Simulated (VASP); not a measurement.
A run of VASP 6.6.1 is set up as follows.

INCAR

```
SYSTEM = Cd2TeO
  PREC = Normal
  ENCUT = 520
  EDIFF = 1E-4
  ISMEAR = 0
  SIGMA = 0.15
  LREAL = Auto
  LASPH = .TRUE.
  NELM = 60
  ALGO = Fast
  ISIF = 3
  LWAVE = .FALSE.
  LCHARG = .FALSE.
  GGA = PE
  IBRION = 2
  NSW = 24
  EDIFFG = -0.08
```

KPOINTS

```
regular mesh
0
G
  2 2 2
  0 0 0
```

File POSCAR:

```
Cd2TeO
1.0
    6.8400000000      0.0000000000      0.0000000000
    0.0000000000      8.0700000000      0.0000000000
    0.0000000000      0.0000000000      6.3400000000
Cd Te O
8 4 4
Direct
    0.0934000000      0.6388000000      0.3927000000
    0.5697000000      0.3879000000      0.3708000000
    0.5934000000      0.8612000000      0.3927000000
    0.0697000000      0.1121000000      0.3708000000
    0.9066000000      0.3612000000      0.8927000000
    0.4303000000      0.6121000000      0.8708000000
    0.4066000000      0.1388000000      0.8927000000
    0.9303000000      0.8879000000      0.8708000000
    0.9207000000      0.3733000000      0.4936000000
    0.4207000000      0.1267000000      0.4936000000
    0.5793000000      0.8733000000      0.9936000000
    0.0793000000      0.6267000000      0.9936000000
    0.4179000000      0.6263000000      0.5000000000
    0.9179000000      0.8737000000      0.5000000000
    0.5821000000      0.3737000000      0.0000000000
    0.0821000000      0.1263000000      0.0000000000
```

Potentials or basis: VASP PAW PBE potentials, release 64 (Cd, Te, O).

The run is started by

```console
$ cat potpaw_PBE.64/Cd/POTCAR potpaw_PBE.64/Te/POTCAR potpaw_PBE.64/O/POTCAR > POTCAR
$ mpirun -np 2 vasp_std > vasp.out
```

Task: What does it give for the relaxed cell?

Result: a = 7.146 Å, b = 8.251 Å, c = 6.720 Å, α = 90.00°, β = 90.00°, γ = 90.00°.

Task: Estimate the relaxed volume.

Result: 24.77 Å³/atom.

Task: Estimate the band gap on the k mesh.

Result: None (metal or under the smearing width).

The path:
```tsv
step	energy change (eV)	largest force (eV/Å)	pressure (GPa)	volume (Å³)
1	0.0000	3.9717	15.04	349.96
2	-4.1480	0.8001	-6.13	464.59
3	-4.7527	1.3147	-2.49	427.05
4	-5.6173	1.0018	-1.54	412.43
5	-6.3033	0.4075	2.72	380.68
6	-6.3299	0.4432	1.89	386.05
7	-6.4908	0.1542	-0.48	400.15
8	-6.4909	0.1586	-0.42	399.53
9	-6.5137	0.1309	-0.01	397.16
10	-6.5198	0.1527	0.24	395.48
11	-6.5447	0.1370	0.04	396.67
12	-6.5731	0.1473	-0.40	399.83
13	-6.5882	0.1150	-0.20	398.09
14	-6.5940	0.0986	-0.05	396.91
15	-6.5960	0.0914	0.34	394.55
16	-6.5968	0.0958	0.17	395.60
17	-6.5969	0.0895	0.14	395.34
18	-6.6020	0.0667	0.06	396.29
```

Caveat: the k mesh is coarse (spacing up to 0.50 Å⁻¹), so the values aren't converged; the relaxation stopped at a loose force limit of 0.08 eV/Å, so its end isn't a converged minimum. The run has no spin-orbit coupling, so splittings on Te are missing.

Cost: the PBE cell relaxation behind this (16 atoms in its input) took 10 min of wall time on 2 MPI ranks of Intel Xeon Platinum 8259CL (Skylake/Cascade Lake). The host was shared with other jobs, which can slow a run.
